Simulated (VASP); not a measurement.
Data:

```
CELL_PARAMETERS angstrom
      0.00000     2.18970     2.18970
      2.18970     0.00000     2.18970
      2.18970     2.18970     0.00000
ATOMIC_POSITIONS crystal
  Si 0.00000 0.00000 0.00000
  C  0.21575 0.21575 0.28425
```

The numbers are results of PBE GGA, VASP's PBE PAW potentials (set 64) (plane waves; VASP), not measurements. Run with 600 eV cut-off, 10×10×10 Γ-centred mesh, Gaussian smearing of 0.050 eV, potentials Si C.

Task: What does the run give for the energy per atom (σ→0), pressure, largest force?

Result: 
```json
{
 "energy per atom (σ→0)": "-7.428 eV/atom",
 "pressure": "2.35 GPa",
 "largest_force": "2.708 eV/Å"
}
```

Only differences to runs with the same potentials and settings are physical.

The compound is SiC in the zinc blende structure. This cell was strained or had an atom moved on purpose.
